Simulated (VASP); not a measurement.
Level of theory: PBEsol GGA, VASP's PBE PAW potentials (set 64) (plane waves; VASP 6.6.1).

VASP input:

File KPOINTS:
```
k-points along high-symmetry lines
12
Line-mode
Reciprocal
  0.000000   0.000000   0.000000 ! GAMMA
  0.000000   0.500000   0.000000 ! X

  0.000000   0.500000   0.000000 ! X
  0.500000   0.500000   0.000000 ! M

  0.500000   0.500000   0.000000 ! M
  0.000000   0.000000   0.000000 ! GAMMA

  0.000000   0.000000   0.000000 ! GAMMA
  0.500000   0.500000   0.500000 ! R

  0.500000   0.500000   0.500000 ! R
  0.000000   0.500000   0.000000 ! X

  0.500000   0.500000   0.500000 ! R
  0.500000   0.500000   0.000000 ! M

  0.500000   0.500000   0.000000 ! M
  0.500000   0.000000   0.000000 ! X_1
```

**POSCAR**
```
FeS2
10.6543910
  0.5000000063   0.0000000000   0.0000000000
  0.0000000000   0.5000000063   0.0000000000
  0.0000000000   0.0000000000   0.5000000063
Fe S
4 8
Cartesian
  0.0000000000   0.2500000032   0.2500000032
  0.2500000032   0.0000000000   0.2500000032
  0.0000000000   0.0000000000   0.0000000000
  0.2500000032   0.2500000032   0.0000000000
  0.3089621954   0.4410378141   0.0589621922
  0.0589621922   0.3089621954   0.4410378141
  0.3089621954   0.3089621954   0.3089621954
  0.1910378110   0.1910378110   0.1910378110
  0.4410378141   0.0589621922   0.3089621954
  0.4410378141   0.1910378110   0.0589621922
  0.0589621922   0.4410378141   0.1910378110
  0.1910378110   0.0589621922   0.4410378141
```

**INCAR**
```
SIGMA = 0.05   # width (eV)
SYSTEM = FeS2
LASPH = .TRUE.
ISMEAR = 0
NELM = 100   # most electronic steps
ENCUT = 400
LORBIT = 11   # lm-projected
PREC = Accurate
LREAL = .FALSE.   # projection in real space or not
ALGO = Normal
LMAXMIX = 4
LCHARG = .FALSE.
ICHARG = 11
LWAVE = .FALSE.
EDIFF = 1E-7
GGA = PS
```

POTCAR, in this order: Fe S (PBE.64 set). Program: vasp_std. Read from the step before: CHGCAR.

The resulting files:

OUTCAR:
```
 ion  position               nearest neighbor table
   1  0.000  0.500  0.500-   6 2.22   7 2.22   8 2.22   9 2.22  10 2.22  11 2.22
   2  0.500  0.000  0.500-   5 2.22   7 2.22   8 2.22   9 2.22  11 2.22  12 2.22
   3  0.000  0.000  0.000-   5 2.22   6 2.22   9 2.22  10 2.22  11 2.22  12 2.22
   4  0.500  0.500  0.000-   5 2.22   6 2.22   7 2.22   8 2.22  10 2.22  12 2.22
   5  0.618  0.882  0.118-  12 2.18   3 2.22   4 2.22   2 2.22
   6  0.118  0.618  0.882-  10 2.18   3 2.22   4 2.22   1 2.22
   7  0.618  0.618  0.618-   8 2.18   2 2.22   4 2.22   1 2.22
   8  0.382  0.382  0.382-   7 2.18   2 2.22   4 2.22   1 2.22
   9  0.882  0.118  0.618-  11 2.18   2 2.22   3 2.22   1 2.22
  10  0.882  0.382  0.118-   6 2.18   3 2.22   4 2.22   1 2.22
  11  0.118  0.882  0.382-   9 2.18   2 2.22   3 2.22   1 2.22
  12  0.382  0.118  0.882-   5 2.18   3 2.22   4 2.22   2 2.22
  LATTYP: Found a simple cubic cell.
 ALAT       =     5.3271955673
 Subroutine PRICEL returns:
 Original cell was already a primitive cell.
 Subroutine GETGRP returns: Found 24 space group operations
The static configuration has the point symmetry S_6 .
 The point group associated with its full space group is T_h .
The dynamic configuration has the point symmetry S_6 .
 Subroutine INISYM returns: Found 24 space group operations
   k-points           NKPTS =     84   k-points in BZ     NKDIM =     84   number of bands    NBANDS=     48
   number of dos      NEDOS =    301   number of ions     NIONS =     12
   total plane-waves  NPLWV =  46656
   dimension x,y,z NGX =    36 NGY =   36 NGZ =   36
   dimension x,y,z NGXF=    72 NGYF=   72 NGZF=   72
   ions per type =               4   8
   PREC   = accura    normal or accurate (medium, high low for compatibility)
   ISTART =      0    job   : 0-new  1-cont  2-samecut
   ICHARG =     11    charge: 1-file 2-atom 10-const
   ISPIN  =      1    spin polarized calculation?
   LNONCOLLINEAR =      F non collinear calculations
   LSORBIT =      F    spin-orbit coupling
   INIWAV =      1    electr: 0-lowe 1-rand  2-diag
   ENCUT  =  400.0 eV  29.40 Ry    5.42 a.u.   8.69  8.69  8.69*2*pi/ulx,y,z
   NELM   =    100;   NELMIN=  2; NELMDL= -5     # of ELM steps
   EDIFF  = 0.1E-06   stopping-criterion for ELM
   LREAL  =      F    real-space projection
   NLSPLINE    = F    spline interpolate recip. space projectors
...
```

### OSZICAR
```
       N       E                     dE             d eps       ncg     rms          rms(c)
DAV:   1     0.679941977596E+03    0.67994E+03   -0.29636E+04  8064   0.146E+03
DAV:   2     0.202049747006E+02   -0.65974E+03   -0.63736E+03  8112   0.396E+02
DAV:   3    -0.734238496222E+02   -0.93629E+02   -0.87694E+02 11528   0.153E+02
DAV:   4    -0.793032281560E+02   -0.58794E+01   -0.58188E+01 11152   0.409E+01
DAV:   5    -0.794891975764E+02   -0.18597E+00   -0.18558E+00 11704   0.711E+00
DAV:   6    -0.794952930593E+02   -0.60955E-02   -0.60896E-02 11648   0.121E+00
DAV:   7    -0.794955494101E+02   -0.25635E-03   -0.25625E-03 11832   0.216E-01
DAV:   8    -0.794955627736E+02   -0.13363E-04   -0.13360E-04 11776   0.417E-02
DAV:   9    -0.794955635473E+02   -0.77378E-06   -0.77326E-06 10112   0.757E-03
DAV:  10    -0.794955635904E+02   -0.43035E-07   -0.43682E-07  7376   0.170E-03
   1 F= -.79495564E+02 E0= -.79495563E+02  d E =-.445305E-06
```

### OUTCAR
```
 val. band max:        8.3694655629   @ k =   0.0000   0.4545   0.0000

 cond. band min:       8.6615859531   @ k =   0.0000   0.0000   0.0000



 k-point     1 :       0.0000    0.0000    0.0000
  band No.  band energies     occupation
      1      -8.7435      2.00000
      2      -6.3193      2.00000
      3      -6.3193      2.00000
      4      -6.3193      2.00000
      5      -4.1008      2.00000
      6      -4.1008      2.00000
      7      -4.1008      2.00000
      8      -2.4093      2.00000
      9       1.4953      2.00000
     10       1.4953      2.00000
     11       1.4953      2.00000
     12       2.3832      2.00000
     13       2.3832      2.00000
     14       2.3832      2.00000
     15       3.2421      2.00000
     16       3.2421      2.00000
     17       3.2919      2.00000
     18       3.2919      2.00000
     19       3.2919      2.00000
     20       3.8379      2.00000
     21       4.4353      2.00000
     22       4.4353      2.00000
     23       4.4353      2.00000
     24       4.7674      2.00000
     25       4.7674      2.00000
     26       6.0008      2.00000
     27       6.0008      2.00000
     28       6.0008      2.00000
     29       7.2027      2.00000
     30       7.2027      2.00000
     31       7.2027      2.00000
     32       7.7994      2.00000
     33       7.7994      2.00000
     34       7.9867      2.00000
     35       7.9867      2.00000
     36       7.9867      2.00000
     37       8.0460      2.00000
     38       8.0460      2.00000
     39       8.0460      2.00000
     40       8.3027      2.00000
     41       8.6616      0.00004
     42       9.9918      0.00000
     43       9.9918      0.00000
     44       9.9918      0.00000
     45      11.6017      0.00000
     46      11.6477      0.00000
     47      11.7542      0.00000
     48      11.8979      0.00000

 k-point     2 :       0.0000    0.0455    0.0000
  band No.  band energies     occupation
      1      -8.7351      2.00000
...
```

The density is held fixed in this step, so its total energy and stress have no physical meaning.

The compound is FeS2 in the pyrite structure. It was relaxed first, which changed the volume by -5 %. The run is not spin-polarised, so no magnetic state was tried.
